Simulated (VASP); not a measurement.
These are PBE GGA, VASP's PBE PAW potentials (set 64) (plane waves; VASP) values and carry that method's errors.

A VASP calculation is set up with these files.

INCAR:
```
SYSTEM = ZrC
PREC = Normal; ENCUT = 400; LREAL = Auto
ISYM = 0
EDIFF = 1E-5; NELM = 100; NELMIN = 4
ALGO = Fast
ISMEAR = -1; SIGMA = 0.0431
GGA = PE
RANDOM_SEED = 812357 0 0
IBRION = 0; NSW = 50; ISIF = 2
POTIM = 2; TEBEG = 500; TEEND = 500
MDALGO = 2; SMASS = 1
LWAVE = .FALSE.; LCHARG = .FALSE.
```

### KPOINTS
```
Automatic mesh
0
Gamma
1 1 1
0 0 0
```

POSCAR:
```
ZrC
1
    0.0000000000     4.7000000000     4.7000000000
    4.7000000000     0.0000000000     4.7000000000
    4.7000000000     4.7000000000     0.0000000000
Zr C
8 8
Direct
  0.0000000000   0.0000000000   0.0000000000
  0.0000000000   0.0000000000   0.5000000000
  0.0000000000   0.5000000000   0.0000000000
  0.0000000000   0.5000000000   0.5000000000
  0.5000000000   0.0000000000   0.0000000000
  0.5000000000   0.0000000000   0.5000000000
  0.5000000000   0.5000000000   0.0000000000
  0.5000000000   0.5000000000   0.5000000000
  0.2500000000   0.2500000000   0.2500000000
  0.2500000000   0.2500000000   0.7500000000
  0.2500000000   0.7500000000   0.2500000000
  0.2500000000   0.7500000000   0.7500000000
  0.7500000000   0.2500000000   0.2500000000
  0.7500000000   0.2500000000   0.7500000000
  0.7500000000   0.7500000000   0.2500000000
  0.7500000000   0.7500000000   0.7500000000
```

POTCAR, in this order: Zr_sv C (PBE.64 set). Program: vasp_gam.

What VASP printed:

### OSZICAR
```
...
     40 T=   566. E= -.14538029E+03 F= -.14706649E+03 E0= -.14706583E+03  EK= 0.10969E+01 SP= 0.46E+00 SK= 0.13E+00
       N       E                     dE             d eps       ncg     rms          rms(c)
DAV:   1    -0.147205060144E+03   -0.13858E+00   -0.41385E-02   200   0.422E+00    0.139E-01
RMM:   2    -0.147207178518E+03   -0.21184E-02   -0.21992E-02   164   0.577E-01    0.614E-02
RMM:   3    -0.147207484412E+03   -0.30589E-03   -0.35403E-03   204   0.169E-01    0.474E-02
RMM:   4    -0.147207525404E+03   -0.40992E-04   -0.70500E-04   238   0.659E-02    0.374E-02
RMM:   5    -0.147207542201E+03   -0.16797E-04   -0.27311E-04   210   0.367E-02    0.254E-02
RMM:   6    -0.147207551189E+03   -0.89881E-05   -0.12555E-04   182   0.245E-02    0.161E-02
RMM:   7    -0.147207553917E+03   -0.27281E-05   -0.43563E-05   136   0.179E-02
     41 T=   620. E= -.14538131E+03 F= -.14720755E+03 E0= -.14720693E+03  EK= 0.12015E+01 SP= 0.49E+00 SK= 0.14E+00
       N       E                     dE             d eps       ncg     rms          rms(c)
DAV:   1    -0.147345040011E+03   -0.13749E+00   -0.91803E-02   208   0.445E+00    0.140E-01
RMM:   2    -0.147347458212E+03   -0.24182E-02   -0.24885E-02   164   0.636E-01    0.695E-02
RMM:   3    -0.147347766778E+03   -0.30857E-03   -0.35947E-03   220   0.196E-01    0.566E-02
RMM:   4    -0.147347835340E+03   -0.68562E-04   -0.89896E-04   247   0.766E-02    0.505E-02
RMM:   5    -0.147347853988E+03   -0.18648E-04   -0.32269E-04   230   0.445E-02    0.319E-02
RMM:   6    -0.147347870325E+03   -0.16338E-04   -0.18362E-04   192   0.306E-02    0.194E-02
RMM:   7    -0.147347876514E+03   -0.61892E-05   -0.83402E-05   163   0.236E-02
     42 T=   671. E= -.14538216E+03 F= -.14734788E+03 E0= -.14734724E+03  EK= 0.13013E+01 SP= 0.52E+00 SK= 0.15E+00
       N       E                     dE             d eps       ncg     rms          rms(c)
DAV:   1    -0.147468079318E+03   -0.12021E+00   -0.73966E-02   192   0.463E+00    0.175E-01
RMM:   2    -0.147470393849E+03   -0.23145E-02   -0.24117E-02   166   0.631E-01    0.746E-02
RMM:   3    -0.147470748434E+03   -0.35458E-03   -0.39716E-03   216   0.192E-01    0.578E-02
RMM:   4    -0.147470806082E+03   -0.57648E-04   -0.84871E-04   248   0.743E-02    0.499E-02
RMM:   5    -0.147470830238E+03   -0.24156E-04   -0.35209E-04   217   0.419E-02    0.332E-02
RMM:   6    -0.147470841119E+03   -0.10881E-04   -0.15353E-04   189   0.279E-02    0.243E-02
RMM:   7    -0.147470846256E+03   -0.51367E-05   -0.73659E-05   152   0.219E-02
     43 T=   712. E= -.14538261E+03 F= -.14747085E+03 E0= -.14747015E+03  EK= 0.13796E+01 SP= 0.55E+00 SK= 0.16E+00
       N       E                     dE             d eps       ncg     rms          rms(c)
DAV:   1    -0.147563247517E+03   -0.92406E-01   -0.68108E-02   196   0.473E+00    0.170E-01
RMM:   2    -0.147565380210E+03   -0.21327E-02   -0.22113E-02   161   0.614E-01    0.699E-02
RMM:   3    -0.147565671407E+03   -0.29120E-03   -0.32907E-03   207   0.186E-01    0.580E-02
RMM:   4    -0.147565726801E+03   -0.55395E-04   -0.71698E-04   248   0.715E-02    0.508E-02
RMM:   5    -0.147565743322E+03   -0.16521E-04   -0.25083E-04   220   0.371E-02    0.344E-02
RMM:   6    -0.147565751585E+03   -0.82627E-05   -0.11020E-04   175   0.245E-02    0.220E-02
RMM:   7    -0.147565754116E+03   -0.25316E-05   -0.43684E-05   155   0.192E-02
     44 T=   736. E= -.14538256E+03 F= -.14756575E+03 E0= -.14756492E+03  EK= 0.14262E+01 SP= 0.58E+00 SK= 0.17E+00
       N       E                     dE             d eps       ncg     rms          rms(c)
DAV:   1    -0.147624441431E+03   -0.58690E-01   -0.41630E-02   200   0.480E+00    0.149E-01
RMM:   2    -0.147627555521E+03   -0.31141E-02   -0.31947E-02   161   0.657E-01    0.628E-02
RMM:   3    -0.147627973531E+03   -0.41801E-03   -0.46302E-03   198   0.189E-01    0.515E-02
RMM:   4    -0.147628032392E+03   -0.58861E-04   -0.81883E-04   240   0.720E-02    0.436E-02
RMM:   5    -0.147628046929E+03   -0.14537E-04   -0.26987E-04   210   0.347E-02    0.311E-02
RMM:   6    -0.147628054689E+03   -0.77602E-05   -0.11056E-04   164   0.223E-02    0.216E-02
RMM:   7    -0.147628057581E+03   -0.28916E-05   -0.50860E-05   147   0.179E-02
     45 T=   741. E= -.14538220E+03 F= -.14762806E+03 E0= -.14762703E+03  EK= 0.14373E+01 SP= 0.62E+00 SK= 0.19E+00
       N       E                     dE             d eps       ncg     rms          rms(c)
DAV:   1    -0.147655161955E+03   -0.27107E-01   -0.96836E-02   212   0.479E+00    0.144E-01
RMM:   2    -0.147657347630E+03   -0.21857E-02   -0.22532E-02   157   0.616E-01    0.530E-02
RMM:   3    -0.147657586795E+03   -0.23916E-03   -0.29368E-03   218   0.181E-01    0.497E-02
RMM:   4    -0.147657641701E+03   -0.54907E-04   -0.68815E-04   248   0.694E-02    0.428E-02
RMM:   5    -0.147657660189E+03   -0.18487E-04   -0.25437E-04   213   0.375E-02    0.295E-02
RMM:   6    -0.147657669699E+03   -0.95103E-05   -0.11673E-04   166   0.253E-02    0.198E-02
RMM:   7    -0.147657672346E+03   -0.26473E-05   -0.48472E-05   146   0.196E-02
     46 T=   729. E= -.14538179E+03 F= -.14765767E+03 E0= -.14765640E+03  EK= 0.14135E+01 SP= 0.65E+00 SK= 0.21E+00
       N       E                     dE             d eps       ncg     rms          rms(c)
DAV:   1    -0.147654930221E+03    0.27395E-02   -0.69717E-02   212   0.478E+00    0.130E-01
RMM:   2    -0.147656968244E+03   -0.20380E-02   -0.20910E-02   159   0.600E-01    0.478E-02
RMM:   3    -0.147657217632E+03   -0.24939E-03   -0.28889E-03   215   0.172E-01    0.421E-02
RMM:   4    -0.147657261018E+03   -0.43386E-04   -0.54760E-04   241   0.651E-02    0.355E-02
RMM:   5    -0.147657278657E+03   -0.17638E-04   -0.22820E-04   207   0.336E-02    0.242E-02
RMM:   6    -0.147657284317E+03   -0.56599E-05   -0.79593E-05   149   0.230E-02
     47 T=   701. E= -.14538125E+03 F= -.14765728E+03 E0= -.14765582E+03  EK= 0.13592E+01 SP= 0.69E+00 SK= 0.23E+00
       N       E                     dE             d eps       ncg     rms          rms(c)
DAV:   1    -0.147629192990E+03    0.28086E-01   -0.67718E-02   204   0.475E+00    0.113E-01
RMM:   2    -0.147631249653E+03   -0.20567E-02   -0.21002E-02   163   0.604E-01    0.529E-02
RMM:   3    -0.147631530570E+03   -0.28092E-03   -0.31380E-03   203   0.179E-01    0.461E-02
RMM:   4    -0.147631588220E+03   -0.57650E-04   -0.68760E-04   249   0.709E-02    0.390E-02
RMM:   5    -0.147631607233E+03   -0.19012E-04   -0.25679E-04   219   0.359E-02    0.274E-02
RMM:   6    -0.147631615648E+03   -0.84152E-05   -0.11357E-04   160   0.236E-02    0.151E-02
RMM:   7    -0.147631618197E+03   -0.25493E-05   -0.54310E-05   148   0.192E-02
     48 T=   660. E= -.14538076E+03 F= -.14763162E+03 E0= -.14763010E+03  EK= 0.12804E+01 SP= 0.73E+00 SK= 0.24E+00
       N       E                     dE             d eps       ncg     rms          rms(c)
DAV:   1    -0.147580251879E+03    0.51364E-01   -0.51499E-02   184   0.467E+00    0.136E-01
RMM:   2    -0.147585557341E+03   -0.53055E-02   -0.54092E-02   170   0.745E-01    0.565E-02
RMM:   3    -0.147586070313E+03   -0.51297E-03   -0.56794E-03   200   0.214E-01    0.378E-02
RMM:   4    -0.147586137552E+03   -0.67239E-04   -0.88069E-04   244   0.810E-02    0.311E-02
RMM:   5    -0.147586159049E+03   -0.21497E-04   -0.29055E-04   222   0.372E-02    0.218E-02
RMM:   6    -0.147586166510E+03   -0.74607E-05   -0.10763E-04   164   0.245E-02    0.141E-02
RMM:   7    -0.147586170228E+03   -0.37180E-05   -0.67227E-05   162   0.201E-02
     49 T=   611. E= -.14538025E+03 F= -.14758617E+03 E0= -.14758479E+03  EK= 0.11840E+01 SP= 0.77E+00 SK= 0.25E+00
       N       E                     dE             d eps       ncg     rms          rms(c)
DAV:   1    -0.147525250194E+03    0.60916E-01   -0.74721E-02   224   0.452E+00    0.117E-01
RMM:   2    -0.147527457375E+03   -0.22072E-02   -0.22675E-02   162   0.606E-01    0.645E-02
RMM:   3    -0.147527721387E+03   -0.26401E-03   -0.30417E-03   213   0.178E-01    0.499E-02
RMM:   4    -0.147527776994E+03   -0.55607E-04   -0.69329E-04   245   0.699E-02    0.404E-02
RMM:   5    -0.147527795485E+03   -0.18491E-04   -0.26507E-04   222   0.385E-02    0.261E-02
RMM:   6    -0.147527805133E+03   -0.96479E-05   -0.12060E-04   188   0.259E-02    0.146E-02
RMM:   7    -0.147527808796E+03   -0.36629E-05   -0.54703E-05   161   0.205E-02
     50 T=   556. E= -.14537949E+03 F= -.14752781E+03 E0= -.14752670E+03  EK= 0.10783E+01 SP= 0.81E+00 SK= 0.26E+00
```

**OUTCAR**
```
------------------------ aborting loop because EDIFF is reached ----------------------------------------
  FORCE on cell =-STRESS in cart. coord.  units (eV):
  Direction    XX          YY          ZZ          XY          YZ          ZX
  --------------------------------------------------------------------------------------
  Total       12.9332615     12.5745311     23.8981593      0.5461419     -1.5650391     -0.9101222
  in kB       99.7918493     97.0239189    184.3959866      4.2139802    -12.0756973     -7.0224188
  external PRESSURE =     127.0705849 kB  Pullay stress =       0.0000000 kB
  kinetic pressure (ideal gas correction) =      5.86 kB
  total pressure  =    132.93 kB
  Total+kin.   106.381     103.176     189.234       7.027     -12.946      -7.432
  volume of cell :      207.65
      direct lattice vectors                 reciprocal lattice vectors
     0.000000000  4.700000000  4.700000000    -0.106382979  0.106382979  0.106382979
     4.700000000  0.000000000  4.700000000     0.106382979 -0.106382979  0.106382979
     4.700000000  4.700000000  0.000000000     0.106382979  0.106382979 -0.106382979
 POSITION                                       TOTAL-FORCE (eV/Angst)
 -----------------------------------------------------------------------------------
      4.68169      0.17525      4.83379        -0.874629     -0.629487     -1.369576
      6.94811      7.03034      9.28595        -0.534833     -0.145048      1.606267
      7.19213      9.23009      7.09216        -0.947906      0.678857      0.035135
      4.70190      7.03168      7.05390        -0.285921      0.751727      0.139777
      4.71197      2.37366      7.00017        -0.358938      0.064175      0.783080
      2.39809      4.56014      2.34802         0.638801      0.080689      0.999653
      2.27912      2.30095      4.54289         0.184029      0.556481      0.593879
      4.70544      4.88318      4.84299        -1.471902     -0.546449     -2.006528
      2.15034      2.38915      2.41143         1.090468      0.671057      0.037413
      4.65744      4.57440      2.12315        -0.370890     -0.295913      1.147418
      4.78741      2.35404      4.83890         0.887029     -0.062919     -0.383882
      7.06344      4.80215      4.66750         0.767950     -0.459345     -0.690194
      2.30966      4.81800      4.65111         1.679577     -0.494699     -0.522901
      4.92877      7.05851      4.84541        -0.713528     -0.242743      0.010484
      4.68733      4.62184      6.83253        -0.375451     -0.587403      1.182245
      6.87556      7.09360      7.23107         0.686762      0.663066     -1.575456
 -----------------------------------------------------------------------------------
    total drift:                                0.000618      0.002044     -0.013186
  FREE ENERGIE OF THE ION-ELECTRON SYSTEM (eV)
  ---------------------------------------------------
  free  energy   TOTEN  =      -147.5278087963 eV

  energy  without entropy=     -147.5255904458  energy(sigma->0) =     -147.52669962
  ENERGY OF THE ELECTRON-ION-THERMOSTAT SYSTEM (eV)
  ---------------------------------------------------
% ion-electron   TOTEN  =      -147.527809  see above
  kinetic energy EKIN   =         1.078299
  kin. lattice  EKIN_LAT=         0.000000  (temperature  556.14 K)
  nose potential ES     =         0.811465
  nose kinetic   EPS    =         0.258559
  ---------------------------------------------------
  total energy   ETOTAL =      -145.379486 eV
```
(Selected blocks of OUTCAR.)

File CONTCAR:
```
ZrC
   1.00000000000000
     0.0000000000000000    4.7000000000000002    4.7000000000000002
     4.7000000000000002    0.0000000000000000    4.7000000000000002
     4.7000000000000002    4.7000000000000002    0.0000000000000000
  Zr              C
     8     8
Direct
     0.0348247436045562   -0.0063586418899598    0.0024633068066948
    -0.0033855222711912   -0.0208804151347298    0.4992016710832629
    -0.0287104082785784    0.5376801247897431   -0.0074406115254202
    -0.0017367579430592    0.5025662398357472    0.4978390362406478
     0.4959427439119227   -0.0065457187796036    0.0090916308981629
     0.4797946542318911    0.0197839450819775    0.4904471244149352
     0.4856090488617208    0.4809623429426652    0.0039557629008474
     0.5341198319124274    0.4963026499226784    0.5048550966517509
     0.2819402313224447    0.2311298565191605    0.2263893532758380
     0.2170339606119936    0.2347005215525643    0.7562433238796078
     0.2559077128593573    0.7736453307790686    0.2449515248311592
     0.2559793718993748    0.7371065290297744    0.7657540184334319
     0.7616440892602682    0.2279539464564552    0.2634626065740110
     0.7420373754021758    0.2889013478912727    0.7597733564198749
     0.7198973718689957    0.7338327483602606    0.2634719216991193
     0.7924589739850746    0.7460671356189755    0.7168170115497101
```

At this cut-off the stress carries a Pulay error, which pulls relaxed volumes low.

The cell is a supercell, built from ZrC (rock salt). Its lattice is the typed one, not relaxed at this level. ZrC is a metal, and the Γ point alone is far too coarse a mesh for a 16-atom cell, so the energies, forces and the pressure of 127 kB show this sampling and not real ZrC. The 50 steps are also too few for thermal averages at 500 K.
